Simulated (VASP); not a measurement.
Here is the system:

```
Cd
1.0
    1.49657    -2.59213     0.00000
    1.49657     2.59213     0.00000
    0.00000     0.00000     5.85101
Cd
2
Direct
  0.33333   0.66667   0.25000
  0.66667   0.33333   0.75000
```

These are PBE GGA, VASP's PBE PAW potentials (set 64) (plane waves; VASP 6.6.1) values and carry that method's errors. Run with 500 eV cut-off, 14×14×6 Γ-centred mesh, first-order Methfessel-Paxton smearing of 0.10 eV, potentials Cd.

Energy and stress use the plane-wave basis of the starting cell.

**Question.** The ions, cell shape and volume are relaxed. Which structure does the run end with?

**Answer.** 
```
Cd
1.0
    1.50381    -2.60467     0.00000
    1.50381     2.60467     0.00000
    0.00000     0.00000     5.93379
Cd
2
Direct
  0.33333   0.66667   0.25000
  0.66667   0.33333   0.75000
```
Space group P6_3/mmc (194), at a tolerance of 0.03 Å.

**Question.** How do energy and volume change from the first to the last step?

**Answer.** The energy (σ→0) changes by -2.0 meV/atom and the volume by +2.4 %, in 8 ionic steps.

| step | E(σ→0) (eV) | max force (eV/Å) | pressure (GPa) | volume (Å³) |
|---|---|---|---|---|
| 1 | -1.4790 | 0.000 | 1.07 | 45.40 |
| 2 | -1.4826 | 0.000 | 0.06 | 46.40 |
| 3 | -1.4826 | 0.000 | 0.00 | 46.50 |
| 4 | -1.4825 | 0.000 | -0.14 | 46.68 |
| 5 | -1.4826 | 0.000 | -0.12 | 46.54 |
| 6 | -1.4829 | 0.000 | -0.07 | 46.60 |
| 7 | -1.4829 | 0.000 | -0.13 | 46.64 |
| 8 | -1.4829 | 0.000 | 0.04 | 46.48 |

The compound is Cd in the hcp structure. This run relaxes it. The c/a ratio of hcp Cd is soft and sensitive to the k-mesh. Only one mesh was used here, so the long c axis isn't to be read as PBE's converged value. Symmetry was kept, so distortions that lower it aren't found.
